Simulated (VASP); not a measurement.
# YN in VASP: one cell, several levels of theory, part 2 of 2

VASP 6.6.1, plane waves, PAW. Earlier steps stand in the parts before.

## 3. Single point with r2SCAN

Contents of INCAR:

```
ENCUT = 520.000000
SIGMA = 0.020000
EDIFF = 1.00e-07
ALGO = Normal
METAGGA = R2SCAN
PREC = Accurate
IBRION = -1
ISIF = 2
ISMEAR = -1
NBANDS = 15
NELM = 120
NSW = 0
LASPH = .TRUE.
LCHARG = .FALSE.
LWAVE = .FALSE.
LREAL = .FALSE.
```

Contents of KPOINTS:

```
KPOINTS created by Atomic Simulation Environment
0
Gamma
10 10 10
0 0 0
```

Contents of KPOINTS_OPT:

```
special points
7
Reciprocal
0.0000000000 0.0000000000 0.0000000000 1
0.5000000000 0.0000000000 0.5000000000 1
0.6250000000 0.2500000000 0.6250000000 1
0.3750000000 0.3750000000 0.7500000000 1
0.5000000000 0.5000000000 0.5000000000 1
0.5000000000 0.2500000000 0.7500000000 1
0.0000000000 0.5000000000 0.5000000000 1
```

Contents of POSCAR:

```
Y  N
 1.0000000000000000
    -0.0720899140000000    2.4493996728999998    2.4493996728999998
     2.4493996728999998   -0.0720899140000000    2.4493996728999998
     2.4493996728999998    2.4493996728999998   -0.0720899140000000
 Y   N
   1   1
Cartesian
  0.0000000000000000  0.0000000000000000  0.0000000000000000
  2.4133547158999993  2.4133547158999993  2.4133547158999993
```

The run is started by

```console
$ mpirun -np 1 vasp_std
```

Standard output, without the iteration lines:

```text
POSCAR found type information on POSCAR Y N
 POSCAR found :  2 types and       2 ions
 -----------------------------------------------------------------------------
|                                                                             |
|                                                                             |
|     You enforced a specific xc type in the INCAR file but a different       |
|     I HOPE YOU KNOW WHAT YOU ARE DOING!                                     |
|                                                                             |
 -----------------------------------------------------------------------------

 LDA part: xc-table for (None), standard interpolation
 POSCAR, INCAR and KPOINTS ok, starting setup
 FFT: planning ... GRIDC
 FFT: planning ... GRID_SOFT
 FFT: planning ... GRID
 WAVECAR not read
 entering main loop
 Start KPOINTS_OPT (optional k-point list driver)
k-point batch [1-7\7]
```

OSZICAR:

```text
N       E                     dE             d eps       ncg     rms          rms(c)
DAV:   1     0.340781720284E+02    0.34078E+02   -0.85299E+03  3480   0.109E+03
DAV:   2    -0.383312202975E+02   -0.72409E+02   -0.65759E+02  4711   0.232E+02
DAV:   3    -0.415488165031E+02   -0.32176E+01   -0.31894E+01  4592   0.413E+01
DAV:   4    -0.416027439359E+02   -0.53927E-01   -0.53910E-01  3977   0.522E+00
DAV:   5    -0.416034643336E+02   -0.72040E-03   -0.72039E-03  4398   0.500E-01    0.291E+01
DAV:   6    -0.331865734540E+02    0.84169E+01   -0.62582E+00  4201   0.220E+01    0.294E+01
DAV:   7    -0.333640058169E+02   -0.17743E+00   -0.40383E-01  4173   0.562E+00    0.198E+01
DAV:   8    -0.333863817463E+02   -0.22376E-01   -0.15541E-01  4689   0.359E+00    0.282E+00
DAV:   9    -0.333827237943E+02    0.36580E-02   -0.19493E-02  4327   0.113E+00    0.883E-01
DAV:  10    -0.333827831282E+02   -0.59334E-04   -0.12312E-03  4094   0.394E-01    0.228E-01
DAV:  11    -0.333828247226E+02   -0.41594E-04   -0.17759E-04  4366   0.135E-01    0.810E-02
DAV:  12    -0.333828257875E+02   -0.10649E-05   -0.41624E-05  4223   0.699E-02    0.255E-02
DAV:  13    -0.333828270018E+02   -0.12143E-05   -0.56371E-06  4103   0.218E-02    0.784E-03
DAV:  14    -0.333828269365E+02    0.65269E-07   -0.22993E-07  4523   0.360E-03
   1 F= -.33382827E+02 E0= -.33382827E+02  d E =-.388573E-08
       N       E                     dE             ncg
DAV:   1     0.206113720309E+04   -0.46014E+04      210
DAV:   2     0.158431987936E+04   -0.47682E+03      281
DAV:   3     0.156651292641E+04   -0.17807E+02      273
DAV:   4     0.156610512564E+04   -0.40780E+00      239
DAV:   5     0.156610211251E+04   -0.30131E-02      259
DAV:   6     0.156610206716E+04   -0.45351E-04      260
DAV:   7     0.156610206629E+04   -0.86426E-06      258
DAV:   8     0.156610206627E+04   -0.20973E-07      190
```

Parts of OUTCAR:

```text
k-points           NKPTS =    116   k-points in BZ     NKDIM =    116   number of bands    NBANDS=     15

   NELECT =      16.0000    total number of electrons

   dimension x,y,z NGX =    28 NGY =   28 NGZ =   28
   dimension x,y,z NGXF=    56 NGYF=   56 NGZF=   56

  energy-cutoff  :      520.00
  volume of cell :       30.69
      direct lattice vectors                 reciprocal lattice vectors
    -0.072089914  2.449399673  2.449399673    -0.195333818  0.201257151  0.201257151
     2.449399673 -0.072089914  2.449399673     0.201257151 -0.195333818  0.201257151
     2.449399673  2.449399673 -0.072089914     0.201257151  0.201257151 -0.195333818

 k-points in reciprocal lattice and weights: KPOINTS created by Atomic Simulation Env
   0.00000000  0.00000000  0.00000000       0.001
   0.10000000 -0.00000000 -0.00000000       0.006
   0.20000000 -0.00000000 -0.00000000       0.006
   0.30000000  0.00000000  0.00000000       0.006
   0.40000000  0.00000000  0.00000000       0.006
   0.50000000 -0.00000000 -0.00000000       0.003
   0.10000000  0.10000000 -0.00000000       0.006
   0.20000000  0.10000000 -0.00000000       0.012
[... 108 more k-points ...]

 E-fermi :   4.1188

 k-point     1 :       0.0000    0.0000    0.0000
  band No.  band energies     occupation
      1     -38.6732      2.00000
      2     -17.6926      2.00000
      3     -17.6926      2.00000
      4     -17.6870      2.00000
      5      -9.8004      2.00000
      6       3.6791      2.00000
      7       3.6791      2.00000
      8       3.8673      1.99999
      9       7.0317      0.00000
     10       7.0317      0.00000
     11       7.4519      0.00000
     12       8.2907      0.00000
     13       9.1527      0.00000
     14       9.1527      0.00000
     15      15.2086      0.00000

 k-point     2 :       0.1000   -0.0000   -0.0000
  band No.  band energies     occupation
      1     -38.6643      2.00000
      2     -17.7947      2.00000
      3     -17.6970      2.00000
      4     -17.6952      2.00000
      5      -9.6497      2.00000
      6       3.0998      2.00000
      7       3.3545      2.00000
      8       3.5549      2.00000
      9       7.1824      0.00000
     10       7.2746      0.00000
     11       7.7114      0.00000
     12       8.7774      0.00000
     13       9.6198      0.00000
     14       9.6223      0.00000
     15      15.7810      0.00000

 k-point     3 :       0.2000   -0.0000   -0.0000
  band No.  band energies     occupation
      1     -38.6410      2.00000
      2     -18.0501      2.00000
      3     -17.7147      2.00000
      4     -17.7084      2.00000
      5      -9.2621      2.00000
      6       1.9482      2.00000
      7       2.6883      2.00000
      8       2.9358      2.00000
      9       7.5071      0.00000
     10       7.8923      0.00000
     11       8.3064      0.00000
     12       9.9379      0.00000
     13      10.7556      0.00000
     14      10.7746      0.00000
     15      17.1122      0.00000

 k-point     4 :       0.3000    0.0000    0.0000
  band No.  band energies     occupation
      1     -38.6119      2.00000
      2     -18.3430      2.00000
      3     -17.7385      2.00000
      4     -17.7225      2.00000
      5      -8.7891      2.00000
      6       0.8526      2.00000
      7       2.0585      2.00000
      8       2.3481      2.00000
      9       8.0717      0.00000
     10       8.7434      0.00000
     11       9.1757      0.00000
     12      11.0222      0.00000
     13      12.1166      0.00000
     14      12.1668      0.00000
     15      17.7726      0.00000

 k-point     5 :       0.4000    0.0000    0.0000
  band No.  band energies     occupation
      1     -38.5883      2.00000
      2     -18.5649      2.00000
      3     -17.7576      2.00000
      4     -17.7337      2.00000
      5      -8.4031      2.00000
      6       0.0866      2.00000
      7       1.6369      2.00000
      8       1.9536      2.00000
      9       8.9049      0.00000
     10       9.5954      0.00000
     11      10.0873      0.00000
     12      11.2795      0.00000
     13      13.3336      0.00000
     14      13.4120      0.00000
     15      17.5392      0.00000

 k-point     6 :       0.5000   -0.0000   -0.0000
  band No.  band energies     occupation
      1     -38.5792      2.00000
      2     -18.6465      2.00000
      3     -17.7648      2.00000
      4     -17.7379      2.00000
      5      -8.2530      2.00000
      6      -0.1899      2.00000
      7       1.4904      2.00000
      8       1.8163      2.00000
      9       9.5153      0.00000
     10       9.9889      0.00000
     11      10.6762      0.00000
     12      10.7835      0.00000
     13      13.9050      0.00000
     14      14.0007      0.00000
     15      17.5397      0.00000

 k-point     7 :       0.1000    0.1000   -0.0000
  band No.  band energies     occupation
      1     -38.6607      2.00000
      2     -17.7922      2.00000
      3     -17.7207      2.00000
      4     -17.7138      2.00000
      5      -9.6107      2.00000
      6       2.7150      2.00000
      7       3.4890      2.00000
      8       3.6384      2.00000
      9       6.7641      0.00000
     10       7.6249      0.00000
     11       7.9103      0.00000
     12       8.6537      0.00000
     13       9.2829      0.00000
     14      10.3945      0.00000
     15      16.0161      0.00000

 k-point     8 :       0.2000    0.1000   -0.0000
  band No.  band energies     occupation
      1     -38.6417      2.00000
      2     -17.9838      2.00000
      3     -17.7406      2.00000
      4     -17.7279      2.00000
      5      -9.3367      2.00000
      6       1.8953      2.00000
      7       2.9869      2.00000
      8       3.2906      2.00000
      9       6.7100      0.00000
     10       8.2003      0.00000
     11       8.5508      0.00000
     12       9.3146      0.00000
     13       9.8685      0.00000
     14      11.6365      0.00000
     15      17.1432      0.00000

 k-point     9 :       0.3000    0.1000   -0.0000
  band No.  band energies     occupation
      1     -38.6144      2.00000
      2     -18.2538      2.00000
      3     -17.7667      2.00000
      4     -17.7408      2.00000
      5      -8.9419      2.00000
      6       1.0737      2.00000
      7       2.2650      2.00000
      8       2.7298      2.00000
      9       7.0857      0.00000
     10       8.9427      0.00000
     11       9.4301      0.00000
     12      10.4113      0.00000
     13      11.0455      0.00000
     14      12.8338      0.00000
     15      18.0494      0.00000

 k-point    10 :       0.4000    0.1000   -0.0000
  band No.  band energies     occupation
      1     -38.5892      2.00000
      2     -18.4854      2.00000
      3     -17.7858      2.00000
      4     -17.7612      2.00000
      5      -8.5739      2.00000
      6       0.4019      2.00000
      7       1.7661      2.00000
      8       2.2263      2.00000
      9       7.8054      0.00000
     10       9.6973      0.00000
     11      10.3826      0.00000
     12      11.1857      0.00000
     13      12.3948      0.00000
     14      13.6641      0.00000
     15      17.5177      0.00000

 k-point    11 :       0.5000    0.1000   -0.0000
  band No.  band energies     occupation
      1     -38.5758      2.00000
      2     -18.6020      2.00000
      3     -17.8039      2.00000
      4     -17.7682      2.00000
      5      -8.3658      2.00000
      6       0.0402      2.00000
      7       1.5851      2.00000
      8       1.9234      2.00000
      9       8.7708      0.00000
     10       9.8237      0.00000
     11      10.6679      0.00000
     12      11.5159      0.00000
     13      13.5677      0.00000
     14      14.0091      0.00000
     15      17.1214      0.00000

 k-point    12 :      -0.4000    0.1000    0.0000
  band No.  band energies     occupation
      1     -38.5794      2.00000
      2     -18.5698      2.00000
      3     -17.8180      2.00000
      4     -17.7542      2.00000
      5      -8.3980      2.00000
      6       0.1007      2.00000
      7       1.6827      2.00000
      8       1.9012      2.00000
      9       9.0621      0.00000
     10       9.6182      0.00000
     11      10.0071      0.00000
     12      11.6353      0.00000
     13      13.4583      0.00000
     14      13.9037      0.00000
     15      17.1947      0.00000

[... the tables of k-points 13 to 116 left out ...]

  Total       -1.3428335     -1.3428335     -1.3428335      0.6702785      0.6702785      0.6702785
  in kB      -70.1079471    -70.1079471    -70.1079471     34.9945470     34.9945470     34.9945470
  external PRESSURE =     -70.1079471 kB  Pullay stress =       0.0000000 kB

 POSITION                                       TOTAL-FORCE (eV/Angst)
 -----------------------------------------------------------------------------------
      0.00000      0.00000      0.00000         0.000000      0.000000      0.000000
      2.41335      2.41335      2.41335        -0.000000      0.000000     -0.000000
 -----------------------------------------------------------------------------------
    total drift:                                0.000000      0.000000      0.000000

  FREE ENERGIE OF THE ION-ELECTRON SYSTEM (eV)
  ---------------------------------------------------
  free  energy   TOTEN  =       -33.3828269365 eV

  energy  without entropy=      -33.3828269326  energy(sigma->0) =      -33.38282693
```

Wall time 2.7 min (1 MPI rank of Intel Xeon Platinum 8488C, shared host); peak memory 0.23 GiB.

The levels at the points of KPOINTS_OPT are read from vasprun.xml.

Band energies at the special points (eV, zero at the top of v, the last band that the electrons fill by count):

| point | v−1 | v | c | c+1 |
| --- | --- | --- | --- | --- |
| Γ | -0.19 | 0.00 | 3.16 | 3.16 |
| X | -0.66 | -0.48 | 0.53 | 6.86 |
| U | -1.78 | -1.55 | 2.79 | 6.29 |
| K | -1.78 | -1.55 | 2.79 | 6.29 |
| L | -2.48 | -2.48 | 5.95 | 6.68 |
| W | -1.75 | -1.64 | 4.15 | 4.25 |

r2SCAN gives an indirect gap of 0.53 eV, from Γ to X; the least direct gap is 1.01 eV. The pressure is -7.01 GPa; the forces vanish within 0.01 eV/Å.

## 4. What came out

What follows sums up all 2 parts.

```
 level  gap (eV)  pressure (GPa)
   PBE      0.14           -5.88
r2SCAN      0.53           -7.01
```

What this shows: The gap spans 0.14 eV (PBE) to 0.53 eV (r2SCAN). The pressure is highest with PBE (-5.9 GPa) and lowest with r2SCAN (-7.0 GPa), which orders the cells that they would relax to.
